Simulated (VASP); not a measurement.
# ZrIr2 (Fd-3m) in VASP: single point with PBEsol

Aim: the single point of ZrIr2 with PBEsol.

All numbers are computed with VASP 6.6.1; they aren't measurements. Logs are shortened: lines on timing, memory, paths and dates and some standing lists are left out, and cuts for length are marked.

### Step 1. The crystal as given

Symmetry: Fd-3m, No. 227, cubic system. Conventional cell: a = 7.196 Å, b = 7.196 Å, c = 7.196 Å, α = 90.00°, β = 90.00°, γ = 90.00°. Ir (site symmetry -3m) has 6 Ir at 2.54 Å as nearest neighbours. Around Zr (site symmetry -43m) lie 12 Ir at 2.98 Å and 4 Zr at 3.12 Å.

The cell was built by a generator and needn't be a form met in nature.

### Step 2. Single point, PBEsol

Input file INCAR:

```
PREC     = Accurate       # precision mode
ENCUT    = 520            # plane-wave cutoff, eV
EDIFF    = 1E-6           # SCF threshold, eV
ISMEAR   = -1             # smearing method
SIGMA    = 0.1            # smearing width, eV
LREAL    = F              # projectors in reciprocal space
LASPH    = T              # aspherical terms in the spheres
NELM     = 100            # most SCF steps
ALGO     = Normal         # electronic algorithm
ISIF     = 2              # what is computed and relaxed
LWAVE    = F              # write WAVECAR
LCHARG   = F              # write CHGCAR
GGA      = PS             # functional
NBANDS   = 39             # bands
```

Input file KPOINTS:

```
Automatic mesh
0
Gamma
  8 8 8
```

Input file POSCAR:

```
ZrIr2
1.0
    0.0000000000      3.5977628600      3.5977628600
    3.5977628600      0.0000000000      3.5977628600
    3.5977628600      3.5977628600      0.0000000000
Ir Zr
4 2
Direct
    0.6250000000      0.6250000000      0.6250000000
    0.1250000000      0.6250000000      0.6250000000
    0.6250000000      0.6250000000      0.1250000000
    0.6250000000      0.1250000000      0.6250000000
    0.0000000000      0.0000000000      0.0000000000
    0.2500000000      0.2500000000      0.2500000000
```

Potentials or basis: VASP PAW PBE potentials, release 64 (Ir, Zr_sv).

The run is started by

```
> cat potpaw_PBE.64/Ir/POTCAR potpaw_PBE.64/Zr_sv/POTCAR > POTCAR
> mpirun -np 1 vasp_std > vasp.out
```

OUTCAR:

```text
PREC = Accurate
   ENCUT = 520
   EDIFF = 1E-6
   ISMEAR = -1
   LREAL = F
   LASPH = T
   NELM = 100
   ISIF = 2
   GGA = PS

 ion  position               nearest neighbor table
   1  0.625  0.625  0.625-   2 2.54   3 2.54   4 2.54   3 2.54   4 2.54   2 2.54   6 2.98   5 2.98
                             6 2.98   5 2.98   6 2.98   5 2.98
   2  0.125  0.625  0.625-   1 2.54   3 2.54   4 2.54   1 2.54   3 2.54   4 2.54   5 2.98   6 2.98
                             5 2.98   5 2.98   6 2.98   6 2.98
   3  0.625  0.625  0.125-   1 2.54   1 2.54   2 2.54   4 2.54   4 2.54   2 2.54   6 2.98   5 2.98
                             6 2.98   5 2.98   6 2.98   5 2.98
   4  0.625  0.125  0.625-   1 2.54   3 2.54   1 2.54   2 2.54   3 2.54   2 2.54   5 2.98   6 2.98
                             5 2.98   6 2.98   6 2.98   5 2.98
   5  0.000  0.000  0.000-   1 2.98   3 2.98   4 2.98   1 2.98   2 2.98   3 2.98   1 2.98   2 2.98
                             4 2.98   2 2.98   3 2.98   4 2.98   6 3.12   6 3.12   6 3.12   6 3.12
   6  0.250  0.250  0.250-   2 2.98   3 2.98   4 2.98   1 2.98   2 2.98   4 2.98   1 2.98   2 2.98
                             3 2.98   1 2.98   3 2.98   4 2.98   5 3.12   5 3.12   5 3.12   5 3.12

  LATTYP: Found a face centered cubic cell.
 ALAT       =     7.1955257200

  Lattice vectors:

 A1 = (   0.0000000000,   3.5977628600,   3.5977628600)
 A2 = (   3.5977628600,   0.0000000000,   3.5977628600)
 A3 = (   3.5977628600,   3.5977628600,   0.0000000000)

Analysis of symmetry for initial positions (statically):
=====================================================================
 Subroutine PRICEL returns:
 Original cell was already a primitive cell.

 Routine SETGRP: Setting up the symmetry group for a
 face centered cubic supercell.

 Subroutine GETGRP returns: Found 48 space group operations
 (whereof 24 operations were pure point group operations)
 out of a pool of 48 trial point group operations.

The static configuration has the point symmetry T_d .
 The point group associated with its full space group is O_h .

Analysis of symmetry for dynamics (positions and initial velocities):
=====================================================================
 Subroutine PRICEL returns:
 Original cell was already a primitive cell.

 Routine SETGRP: Setting up the symmetry group for a
 face centered cubic supercell.

 Subroutine GETGRP returns: Found 48 space group operations
 (whereof 24 operations were pure point group operations)
 out of a pool of 48 trial point group operations.

The dynamic configuration has the point symmetry T_d .
 The point group associated with its full space group is O_h .

 Subroutine INISYM returns: Found 48 space group operations
 (whereof 24 operations are pure point group operations),
 and found     1 'primitive' translations

----------------------------------------------------------------------------------------

                                     Primitive cell

  volume of cell :      93.1381

  direct lattice vectors                    reciprocal lattice vectors
     0.000000000  3.597762860  3.597762860    -0.138975252  0.138975252  0.138975252
     3.597762860  0.000000000  3.597762860     0.138975252 -0.138975252  0.138975252
     3.597762860  3.597762860  0.000000000     0.138975252  0.138975252 -0.138975252

  length of vectors
     5.088005031  5.088005031  5.088005031     0.240712197  0.240712197  0.240712197

  position of ions in fractional coordinates (direct lattice)
     0.625000000  0.625000000  0.625000000
     0.125000000  0.625000000  0.625000000
     0.625000000  0.625000000  0.125000000
     0.625000000  0.125000000  0.625000000
     0.000000000  0.000000000  0.000000000
     0.250000000  0.250000000  0.250000000

  ion indices of the primitive-cell ions
   primitive index   ion index
                 1           1
                 2           2
                 3           3
                 4           4
                 5           5
                 6           6

----------------------------------------------------------------------------------------

 KPOINTS: Automatic mesh

Automatic generation of k-mesh.
 Grid dimensions read from file:
 generate k-points for:    8    8    8

 Generating k-lattice:

  Cartesian coordinates                     Fractional coordinates (reciprocal lattice)
    -0.017371906  0.017371906  0.017371906     0.125000000  0.000000000  0.000000000
     0.017371906 -0.017371906  0.017371906     0.000000000  0.125000000  0.000000000
     0.017371906  0.017371906 -0.017371906     0.000000000  0.000000000  0.125000000

  Length of vectors
     0.030089025  0.030089025  0.030089025

  Shift w.r.t. Gamma in fractional coordinates (k-lattice)
     0.000000000  0.000000000  0.000000000

 Subroutine IBZKPT returns following result:
 ===========================================

 Found     29 irreducible k-points:

 Following reciprocal coordinates:
            Coordinates               Weight
  0.000000  0.000000  0.000000      1.000000
  0.125000  0.000000  0.000000      8.000000
  0.250000  0.000000  0.000000      8.000000
  0.375000  0.000000  0.000000      8.000000
  0.500000  0.000000  0.000000      4.000000
  0.125000  0.125000  0.000000      6.000000
[... 16 lines left out ...]
  0.500000  0.250000  0.125000     48.000000
 -0.375000  0.250000  0.125000     24.000000
 [... further k-points ...]
   k-points           NKPTS =     29   k-points in BZ     NKDIM =     29   number of bands    NBANDS=     39
   number of dos      NEDOS =    301   number of ions     NIONS =      6
   total plane-waves  NPLWV =  64000
   dimension x,y,z NGX =    40 NGY =   40 NGZ =   40
   dimension x,y,z NGXF=    80 NGYF=   80 NGZF=   80
   ions per type =               4   2
   NGX,Y,Z   is equivalent  to a cutoff of  13.07, 13.07, 13.07 a.u.
   NGXF,Y,Z  is equivalent  to a cutoff of  26.14, 26.14, 26.14 a.u.
 SYSTEM =  unknown system
   PREC   = accura    normal or accurate (medium, high low for compatibility)
   ISTART =      0    job   : 0-new  1-cont  2-samecut
   ICHARG =      2    charge: 1-file 2-atom 10-const
   ISPIN  =      1    spin polarized calculation?
   LNONCOLLINEAR =      F non collinear calculations
   LSORBIT =      F    spin-orbit coupling
   LASPH  =      T    aspherical Exc in radial PAW
   ENCUT  =  520.0 eV  38.22 Ry    6.18 a.u.   9.46  9.46  9.46*2*pi/ulx,y,z
   NELM   =    100;   NELMIN=  2; NELMDL= -5     # of ELM steps
   EDIFF  = 0.1E-05   stopping-criterion for ELM
   LREAL  =      F    real-space projection
   EDIFFG = 0.1E-04   stopping-criterion for IOM
   NSW    =      0    number of steps for IOM
   IBRION =     -1    ionic relax: 0-MD 1-quasi-New 2-CG
   NFREE  =      0    steps in history (QN), initial steepest desc. (CG)
   ISIF   =      2    stress and relaxation
   ISYM   =      2    0-nonsym 1-usesym 2-fastsym
   POTIM  = 0.5000    time-step for ionic-motion
   TEBEG  =    0.0;   TEEND  =   0.0 temperature during run
   PSTRESS=    0.0 pullay stress
   NELECT =      60.0000    total number of electrons
   NUPDOWN=      -1.0000    fix difference up-down
   EMIN   =  10.00;   EMAX   =-10.00  energy-range for DOS
   EFERMI =   0.00;   METHOD = LEGACY
   ISMEAR =    -1;   SIGMA  =   0.10  broadening in eV -4-tet -1-fermi 0-gaus
   EFERMI_NEDOS =   21; number of points for ismear=-14 and -15
   IALGO  =     38    algorithm
   IMIX   =      4    mixing-type and parameters
     AMIX     =   0.40;   BMIX     =  1.00
     AMIX_MAG =   1.60;   BMIX_MAG =  1.00
  volume/ion in A,a.u.               =      15.52       104.75
  Fermi-wavevector in a.u.,A,eV,Ry     =   1.413891  2.671867 27.199255  1.999089
  Thomas-Fermi vector in A             =   2.535490
   LORBIT       =      0    0 simple, 1 ext, 2 COOP (PROOUT), +10 PAW based schemes
   GGA     = PS    functional components
   LHFCALC =     F    Hartree Fock is set to
   AEXX    =    0.0000 exact exchange contribution
   IVDW    =     0    specifies the selected vdW correction
   LEPSILON=     F    determine dielectric tensor
   LRPA    =     F    only Hartree local field effects (RPA)
 non-spin polarized calculation
  energy-cutoff  :      520.00
  volume of cell :       93.14
 maximum number of plane-waves:      2541
 NGX is ok and might be reduce to    40
   NGX = 19   NGY = 19   NGZ = 19

 number of electron      59.9999999 magnetization

 Free energy of the ion-electron system (eV)
  ---------------------------------------------------
  ext. energy  EPLUGINS =         0.00000000
  ---------------------------------------------------
  free energy    TOTEN  =       -61.30361848 eV

  energy without entropy =      -61.13125021  energy(sigma->0) =      -61.21743435

 E-fermi :  11.0164     XC(G=0): -13.3842

 val. band max:       10.9804669991   @ k =   0.2500   0.1250   0.0000
 cond. band min:      11.0343700382   @ k =   0.3750   0.2500   0.0000
 fundamental gap:      0.0539030392
 Fermi energy:        11.0163906957

 k-point     1 :       0.0000    0.0000    0.0000
  band No.  band energies     occupation
      1     -37.9961      2.00000
      2     -37.8609      2.00000
      3     -16.2355      2.00000
      4     -16.2355      2.00000
      5     -16.2355      2.00000
      6     -15.8709      2.00000
[... 31 lines left out ...]
     38      13.6358      0.00000
     39      15.3370      0.00000

 k-point     2 :       0.1250    0.0000    0.0000
  band No.  band energies     occupation
      1     -37.9921      2.00000
      2     -37.8648      2.00000
      3     -16.2395      2.00000
      4     -16.2395      2.00000
      5     -16.2306      2.00000
      6     -15.8788      2.00000
[... 913 lines left out ...]
     38      14.2103      0.00000
     39      14.6270      0.00000

 k-point    24 :      -0.3750    0.2500    0.1250
  band No.  band energies     occupation
      1     -37.9513      2.00000
      2     -37.9047      2.00000
      3     -16.3118      2.00000
      4     -16.2764      2.00000
      5     -16.1518      2.00000
      6     -15.9565      2.00000
[... 31 lines left out ...]
     38      13.8767      0.00000
     39      14.6203      0.00000

 [... further k-points ...]

------------------------ aborting loop because EDIFF is reached ----------------------------------------

  FORCE on cell =-STRESS in cart. coord.  units (eV):
  Direction    XX          YY          ZZ          XY          YZ          ZX
  --------------------------------------------------------------------------------------
  -------------------------------------------------------------------------------------
  Total       11.7196424     11.7196424     11.7196424      0.0000000     -0.0000000      0.0000000
  in kB      201.6031641    201.6031641    201.6031641      0.0000000     -0.0000000      0.0000000
  external PRESSURE =     201.6031641 kB  Pullay stress =       0.0000000 kB

 VOLUME and BASIS-vectors are now :
 -----------------------------------------------------------------------------
  energy-cutoff  :      520.00
  volume of cell :       93.14
      direct lattice vectors                 reciprocal lattice vectors
     0.000000000  3.597762860  3.597762860    -0.138975252  0.138975252  0.138975252
     3.597762860  0.000000000  3.597762860     0.138975252 -0.138975252  0.138975252
     3.597762860  3.597762860  0.000000000     0.138975252  0.138975252 -0.138975252

 POSITION                                       TOTAL-FORCE (eV/Angst)
 -----------------------------------------------------------------------------------
      4.49720      4.49720      4.49720         0.000000      0.000000      0.000000
      4.49720      2.69832      2.69832         0.000000      0.000000      0.000000
      2.69832      2.69832      4.49720         0.000000      0.000000      0.000000
      2.69832      4.49720      2.69832         0.000000      0.000000      0.000000
      0.00000      0.00000      0.00000        -0.000000     -0.000000     -0.000000
      1.79888      1.79888      1.79888         0.000000      0.000000      0.000000
 -----------------------------------------------------------------------------------
    total drift:                                0.000000      0.000000      0.000000

  FREE ENERGIE OF THE ION-ELECTRON SYSTEM (eV)
  ---------------------------------------------------
  free  energy   TOTEN  =       -61.3036184839 eV

  energy  without entropy=      -61.1312502078  energy(sigma->0) =      -61.21743435
```

Run time: 47 s. Hardware: 1 thread of Intel Xeon 6975P-C (Granite Rapids), shared host; peak memory 0.29 GiB.

What came out:

```
Free energy            : -61.3036 eV
Pressure               : 20.2 GPa
Band gap on the k mesh : none (metal or under the smearing width)
```

Caveat: so large a pressure means that the cell lies far from this level's equilibrium, or that cutoff or potentials fall short; the potentials were made for another functional, which shifts forces and pressure. The run has no spin-orbit coupling, so splittings on Ir are missing.
